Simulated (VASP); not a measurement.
Level of theory: PBE GGA with D3 dispersion (Becke-Johnson damping), VASP's PBE PAW potentials (set 64) (plane waves; VASP).

Input for VASP

INCAR:
```
# general
SYSTEM =Ag slab of MoS2/Ag
PREC   =Normal
ENCUT  =350
LREAL  =Auto
LASPH  =T
SYMPREC=1E-4

# electronic loop
EDIFF  =1E-5
NELM   =100
NELMIN =4
ALGO   =Normal
LMAXMIX=4

# smearing
ISMEAR =1
SIGMA  =0.1

# functional
GGA    =PE
IVDW   =12

# ions
IBRION =2
NSW    =70
ISIF   =2
EDIFFG =-0.03

# output
LWAVE  =T
LCHARG =F

# other
LDIPOL =T
IDIPOL =3
DIPOL  =0.5 0.5 0.5
```

File KPOINTS:
```
Automatic mesh
0
Gamma
4 4 1
0 0 0
```

**POSCAR**
```
Ag slab of MoS2/Ag
1
    8.3605740000     0.0000000000     0.0000000000
   -4.1802870000     7.2404690000     0.0000000000
    0.0000000000     0.0000000000    22.0840880000
Ag
36
Direct
  0.0000000000   0.0000000000   0.3396110000
  0.2222220000   0.1111110000   0.4465370000
  0.1111110000   0.2222220000   0.5534630000
  0.0000000000   0.0000000000   0.6603890000
  0.0000000000   0.3333330000   0.3396110000
  0.2222220000   0.4444440000   0.4465370000
  0.1111110000   0.5555560000   0.5534630000
  0.0000000000   0.3333330000   0.6603890000
  0.0000000000   0.6666670000   0.3396110000
  0.2222220000   0.7777780000   0.4465370000
  0.1111110000   0.8888890000   0.5534630000
  0.0000000000   0.6666670000   0.6603890000
  0.3333330000   0.0000000000   0.3396110000
  0.5555560000   0.1111110000   0.4465370000
  0.4444440000   0.2222220000   0.5534630000
  0.3333330000   0.0000000000   0.6603890000
  0.3333330000   0.3333330000   0.3396110000
  0.5555560000   0.4444440000   0.4465370000
  0.4444440000   0.5555560000   0.5534630000
  0.3333330000   0.3333330000   0.6603890000
  0.3333330000   0.6666670000   0.3396110000
  0.5555560000   0.7777780000   0.4465370000
  0.4444440000   0.8888890000   0.5534630000
  0.3333330000   0.6666670000   0.6603890000
  0.6666670000   0.0000000000   0.3396110000
  0.8888890000   0.1111110000   0.4465370000
  0.7777780000   0.2222220000   0.5534630000
  0.6666670000   0.0000000000   0.6603890000
  0.6666670000   0.3333330000   0.3396110000
  0.8888890000   0.4444440000   0.4465370000
  0.7777780000   0.5555560000   0.5534630000
  0.6666670000   0.3333330000   0.6603890000
  0.6666670000   0.6666670000   0.3396110000
  0.8888890000   0.7777780000   0.4465370000
  0.7777780000   0.8888890000   0.5534630000
  0.6666670000   0.6666670000   0.6603890000
```

POTCAR, in this order: Ag (PBE.64 set). Program: vasp_std.

The run wrote:

**OSZICAR**
```
       N       E                     dE             d eps       ncg     rms          rms(c)
DAV:   1     0.216716243626E+04    0.21672E+04   -0.15552E+05  1944   0.109E+03
DAV:   2    -0.117323268493E+02   -0.21789E+04   -0.20675E+04  2044   0.282E+02
DAV:   3    -0.969269075986E+02   -0.85195E+02   -0.83164E+02  2056   0.537E+01
DAV:   4    -0.983155265295E+02   -0.13886E+01   -0.13837E+01  2160   0.682E+00
DAV:   5    -0.983461385699E+02   -0.30612E-01   -0.30586E-01  2144   0.983E-01    0.343E+01
DAV:   6    -0.902436065902E+02    0.81025E+01   -0.28926E+01  2008   0.149E+01    0.222E+01
DAV:   7    -0.898646127599E+02    0.37899E+00   -0.79365E-01  2003   0.220E+00    0.979E+00
DAV:   8    -0.897897130103E+02    0.74900E-01   -0.65081E-02  1984   0.199E+00    0.672E-01
DAV:   9    -0.897869805618E+02    0.27324E-02   -0.11379E-02  2056   0.781E-01    0.210E-01
DAV:  10    -0.897868776090E+02    0.10295E-03   -0.31761E-03  2032   0.266E-01    0.862E-02
DAV:  11    -0.897867851417E+02    0.92467E-04   -0.10628E-03  1976   0.231E-01    0.826E-02
DAV:  12    -0.897866967718E+02    0.88370E-04   -0.21843E-04  1974   0.989E-02    0.179E-02
DAV:  13    -0.897868587951E+02   -0.16202E-03   -0.61173E-05  1886   0.150E-02    0.139E-02
DAV:  14    -0.897869853301E+02   -0.12654E-03   -0.48430E-05  1388   0.104E-02    0.871E-03
DAV:  15    -0.897870540758E+02   -0.68746E-04   -0.92165E-06  1182   0.115E-02    0.313E-03
DAV:  16    -0.897871105763E+02   -0.56500E-04   -0.68422E-06  1219   0.359E-03    0.219E-03
DAV:  17    -0.897871684515E+02   -0.57875E-04   -0.20037E-06  1172   0.181E-03    0.139E-03
DAV:  18    -0.897872111134E+02   -0.42662E-04   -0.16237E-06  1182   0.169E-03    0.843E-04
DAV:  19    -0.897872416595E+02   -0.30546E-04   -0.50363E-07  1135   0.957E-04    0.102E-03
DAV:  20    -0.897872512198E+02   -0.95603E-05   -0.23709E-07  1124   0.564E-04
   1 F= -.10718752E+03 E0= -.10718452E+03  d E =-.107188E+03
       N       E                     dE             d eps       ncg     rms          rms(c)
DAV:   1    -0.898516838935E+02   -0.64442E-01   -0.20376E+01  1896   0.831E+00    0.282E-01
DAV:   2    -0.898632696441E+02   -0.11586E-01   -0.12001E-01  1953   0.983E-01    0.234E-01
DAV:   3    -0.898630118126E+02    0.25783E-03   -0.22270E-03  1985   0.114E-01    0.152E-01
DAV:   4    -0.898628665437E+02    0.14527E-03   -0.75474E-04  1924   0.723E-02    0.323E-02
DAV:   5    -0.898628607318E+02    0.58119E-05   -0.43407E-05  1817   0.286E-02
   2 F= -.10723574E+03 E0= -.10723259E+03  d E =-.482181E-01
       N       E                     dE             d eps       ncg     rms          rms(c)
DAV:   1    -0.899025180669E+02   -0.39652E-01   -0.72015E+01  1896   0.156E+01    0.482E-01
DAV:   2    -0.899435622789E+02   -0.41044E-01   -0.42286E-01  1969   0.185E+00    0.426E-01
DAV:   3    -0.899429243976E+02    0.63788E-03   -0.74767E-03  1990   0.207E-01    0.300E-01
DAV:   4    -0.899420753534E+02    0.84904E-03   -0.26965E-03  1940   0.130E-01    0.802E-02
DAV:   5    -0.899421032915E+02   -0.27938E-04   -0.19118E-04  1993   0.556E-02    0.354E-02
DAV:   6    -0.899420736297E+02    0.29662E-04   -0.42239E-05  1764   0.133E-02    0.177E-02
DAV:   7    -0.899420698976E+02    0.37321E-05   -0.29196E-05  1367   0.106E-02
   3 F= -.10726315E+03 E0= -.10725988E+03  d E =-.756312E-01
       N       E                     dE             d eps       ncg     rms          rms(c)
DAV:   1    -0.899335679697E+02    0.85057E-02   -0.18308E+00  1896   0.249E+00    0.809E-02
DAV:   2    -0.899346303689E+02   -0.10624E-02   -0.10925E-02  1966   0.296E-01    0.633E-02
DAV:   3    -0.899346122451E+02    0.18124E-04   -0.20547E-04  1980   0.349E-02    0.405E-02
DAV:   4    -0.899346134103E+02   -0.11652E-05   -0.58157E-05  1873   0.206E-02
   4 F= -.10726399E+03 E0= -.10726072E+03  d E =-.764657E-01
       N       E                     dE             d eps       ncg     rms          rms(c)
DAV:   1    -0.899929021341E+02   -0.58290E-01   -0.20389E+01  1896   0.836E+00    0.292E-01
DAV:   2    -0.900039758866E+02   -0.11074E-01   -0.11281E-01  1922   0.966E-01    0.217E-01
DAV:   3    -0.900035885109E+02    0.38738E-03   -0.19323E-03  1980   0.130E-01    0.150E-01
DAV:   4    -0.900034092497E+02    0.17926E-03   -0.11717E-03  1932   0.958E-02    0.344E-02
DAV:   5    -0.900033799020E+02    0.29348E-04   -0.84347E-05  1940   0.290E-02    0.112E-02
DAV:   6    -0.900033769194E+02    0.29826E-05   -0.87225E-06  1115   0.754E-03
   5 F= -.10729203E+03 E0= -.10728872E+03  d E =-.280376E-01
       N       E                     dE             d eps       ncg     rms          rms(c)
DAV:   1    -0.900727783785E+02   -0.69398E-01   -0.98692E+01  1896   0.184E+01    0.595E-01
DAV:   2    -0.901261841084E+02   -0.53406E-01   -0.54141E-01  1914   0.212E+00    0.480E-01
DAV:   3    -0.901247153610E+02    0.14687E-02   -0.87970E-03  1990   0.264E-01    0.350E-01
DAV:   4    -0.901235043963E+02    0.12110E-02   -0.61887E-03  1932   0.201E-01    0.724E-02
DAV:   5    -0.901233969075E+02    0.10749E-03   -0.32667E-04  1935   0.646E-02    0.278E-02
DAV:   6    -0.901233871058E+02    0.98017E-05   -0.39858E-05  1682   0.164E-02
   6 F= -.10732331E+03 E0= -.10732020E+03  d E =-.593206E-01
```

File OUTCAR:
```
------------------------ aborting loop because EDIFF is reached ----------------------------------------
 Edisp (eV)  -17.19992
  FORCE on cell =-STRESS in cart. coord.  units (eV):
  Direction    XX          YY          ZZ          XY          YZ          ZX
  --------------------------------------------------------------------------------------
  Total      23.47867    23.47866    -2.21614    -0.00000     0.00000     0.00000
  in kB      28.13855    28.13855    -2.65599    -0.00000     0.00000     0.00000
  external pressure =       17.87 kB  Pullay stress =        0.00 kB
  volume of cell :     1336.85
      direct lattice vectors                 reciprocal lattice vectors
     8.360574000  0.000000000  0.000000000     0.119609012  0.069056300  0.000000000
    -4.180287000  7.240469000  0.000000000     0.000000000  0.138112600  0.000000000
     0.000000000  0.000000000 22.084088000     0.000000000  0.000000000  0.045281471
 POSITION                                       TOTAL-FORCE (eV/Angst)
 -----------------------------------------------------------------------------------
      0.00000      0.00000      7.43556         0.000000     -0.000000     -0.012722
      1.39343      0.80450      9.85411         0.000000     -0.000000     -0.022664
      0.00000      1.60899     12.22998         0.000000      0.000000      0.022664
      0.00000      0.00000     14.64853        -0.000000      0.000000      0.012722
     -1.39343      2.41349      7.43556        -0.000000     -0.000000     -0.012722
      0.00000      3.21798      9.85411         0.000000      0.000000     -0.022664
     -1.39343      4.02249     12.22998        -0.000000      0.000000      0.022664
     -1.39343      2.41349     14.64853        -0.000000      0.000000      0.012722
     -2.78686      4.82698      7.43556        -0.000000      0.000000     -0.012722
     -1.39343      5.63148      9.85411         0.000000     -0.000000     -0.022664
     -2.78686      6.43597     12.22998        -0.000000      0.000000      0.022664
     -2.78686      4.82698     14.64853        -0.000000      0.000000      0.012722
      2.78686      0.00000      7.43556        -0.000000      0.000000     -0.012722
      4.18029      0.80450      9.85411         0.000000     -0.000000     -0.022664
      2.78686      1.60899     12.22998        -0.000000      0.000000      0.022664
      2.78686      0.00000     14.64853        -0.000000     -0.000000      0.012722
      1.39343      2.41349      7.43556        -0.000000     -0.000000     -0.012722
      2.78686      3.21798      9.85411         0.000000     -0.000000     -0.022664
      1.39342      4.02249     12.22998        -0.000000      0.000000      0.022664
      1.39343      2.41349     14.64853        -0.000000      0.000000      0.012722
     -0.00000      4.82698      7.43556        -0.000000     -0.000000     -0.012722
      1.39343      5.63148      9.85411         0.000000     -0.000000     -0.022664
     -0.00000      6.43597     12.22998        -0.000000      0.000000      0.022664
     -0.00000      4.82698     14.64853         0.000000     -0.000000      0.012722
      5.57372      0.00000      7.43556        -0.000000      0.000000     -0.012722
      6.96715      0.80450      9.85411        -0.000000     -0.000000     -0.022664
      5.57372      1.60899     12.22998         0.000000      0.000000      0.022664
      5.57372      0.00000     14.64853        -0.000000     -0.000000      0.012722
      4.18029      2.41349      7.43556        -0.000000     -0.000000     -0.012722
      5.57372      3.21798      9.85411         0.000000      0.000000     -0.022664
      4.18029      4.02249     12.22998        -0.000000      0.000000      0.022664
      4.18029      2.41349     14.64853        -0.000000     -0.000000      0.012722
      2.78686      4.82698      7.43556        -0.000000     -0.000000     -0.012722
      4.18029      5.63148      9.85411         0.000000     -0.000000     -0.022664
      2.78686      6.43597     12.22998        -0.000000      0.000000      0.022664
      2.78686      4.82698     14.64853        -0.000000      0.000000      0.012722
 -----------------------------------------------------------------------------------
    total drift:                                0.000000     -0.000000      0.000000
  FREE ENERGIE OF THE ION-ELECTRON SYSTEM (eV)
  ---------------------------------------------------
  free  energy   TOTEN  =      -107.3233096233 eV

  energy  without entropy=     -107.3139888785  energy(sigma->0) =     -107.32020271

 reached required accuracy - stopping structural energy minimisation
```
(Selected blocks of OUTCAR.)

### CONTCAR
```
Ag slab of MoS2/Ag
   1.00000000000000
     8.3605739999999997    0.0000000000000000    0.0000000000000000
    -4.1802869999999999    7.2404690000000000    0.0000000000000000
     0.0000000000000000    0.0000000000000000   22.0840880000000013
  Ag
    36
Direct
     0.0000000000000000    0.0000000000000000    0.3366931973773207
     0.2222220000000021    0.1111110000000011    0.4462085291113744
     0.1111110000000011    0.2222220000000021    0.5537914708886257
     0.0000000000000000    0.0000000000000000    0.6633068026226792
     0.0000000000000000    0.3333330000000032    0.3366931973773207
     0.2222220000000021    0.4444439999999972    0.4462085291113744
     0.1111110000000011    0.5555560000000028    0.5537914708886257
     0.0000000000000000    0.3333330000000032    0.6633068026226792
     0.0000000000000000    0.6666669999999968    0.3366931973773207
     0.2222220000000021    0.7777779999999979    0.4462085291113744
     0.1111110000000011    0.8888889999999989    0.5537914708886257
     0.0000000000000000    0.6666669999999968    0.6633068026226792
     0.3333330000000032    0.0000000000000000    0.3366931973773207
     0.5555560000000028    0.1111110000000011    0.4462085291113744
     0.4444439999999972    0.2222220000000021    0.5537914708886257
     0.3333330000000032    0.0000000000000000    0.6633068026226792
     0.3333330000000032    0.3333330000000032    0.3366931973773207
     0.5555560000000028    0.4444439999999972    0.4462085291113744
     0.4444439999999972    0.5555560000000028    0.5537914708886257
     0.3333330000000032    0.3333330000000032    0.6633068026226792
     0.3333330000000032    0.6666669999999968    0.3366931973773207
     0.5555560000000028    0.7777779999999979    0.4462085291113744
     0.4444439999999972    0.8888889999999989    0.5537914708886257
     0.3333330000000032    0.6666669999999968    0.6633068026226792
     0.6666669999999968    0.0000000000000000    0.3366931973773207
     0.8888889999999989    0.1111110000000011    0.4462085291113744
     0.7777779999999979    0.2222220000000021    0.5537914708886257
     0.6666669999999968    0.0000000000000000    0.6633068026226792
     0.6666669999999968    0.3333330000000032    0.3366931973773207
     0.8888889999999989    0.4444439999999972    0.4462085291113744
     0.7777779999999979    0.5555560000000028    0.5537914708886257
     0.6666669999999968    0.3333330000000032    0.6633068026226792
     0.6666669999999968    0.6666669999999968    0.3366931973773207
     0.8888889999999989    0.7777779999999979    0.4462085291113744
     0.7777779999999979    0.8888889999999989    0.5537914708886257
     0.6666669999999968    0.6666669999999968    0.6633068026226792
```

OUTCAR:
```
 val. band max:        1.5338223036   @ k =   0.2500   0.2500   0.0000

 cond. band min:       1.6272204666   @ k =   0.5000   0.0000   0.0000


 Fermi energy:         1.5411610745

 k-point     1 :       0.0000    0.0000    0.0000
  band No.  band energies     occupation
      1      -6.3330      2.00000
      2      -5.4911      2.00000
      3      -5.1842      2.00000
      4      -5.0664      2.00000
      5      -4.9305      2.00000
      6      -4.9305      2.00000
      7      -4.9305      2.00000
      8      -4.9305      2.00000
      9      -4.9304      2.00000
     10      -4.9303      2.00000
     11      -4.8902      2.00000
     12      -4.8902      2.00000
     13      -4.8901      2.00000
     14      -4.8900      2.00000
     15      -4.8900      2.00000
     16      -4.8900      2.00000
     17      -4.6466      2.00000
     18      -4.6466      2.00000
     19      -4.6465      2.00000
     20      -4.6465      2.00000
     21      -4.6465      2.00000
     22      -4.6465      2.00000
     23      -4.5782      2.00000
     24      -4.5780      2.00000
     25      -4.5780      2.00000
     26      -4.5780      2.00000
     27      -4.5780      2.00000
     28      -4.5779      2.00000
     29      -4.4564      2.00000
     30      -4.4563      2.00000
     31      -4.4563      2.00000
     32      -4.4563      2.00000
     33      -4.4563      2.00000
     34      -4.4562      2.00000
     35      -4.3341      2.00000
     36      -4.3341      2.00000
     37      -4.2911      2.00000
     38      -4.2911      2.00000
     39      -4.2911      2.00000
     40      -4.2911      2.00000
     41      -4.0216      2.00000
     42      -4.0215      2.00000
     43      -4.0215      2.00000
     44      -4.0215      2.00000
     45      -4.0215      2.00000
     46      -4.0215      2.00000
     47      -3.9491      2.00000
     48      -3.9491      2.00000
     49      -3.9491      2.00000
     50      -3.9491      2.00000
     51      -3.7469      2.00000
...
```

The cell is a four-layer slab with vacuum, built from Ag (fcc) and compressed in the plane to fit MoS2: neighbours within a layer are 2.79 Å apart, closer than in unstrained silver. The relaxation moves the atoms but holds the cell fixed, so an in-plane stress of about 28 kB (averaged over the whole cell, vacuum included) remains, and the energy and bands are those of strained silver. The slab is a metal: the apparent gap between the printed valence and conduction band edges comes from the coarse 4×4 k-mesh.
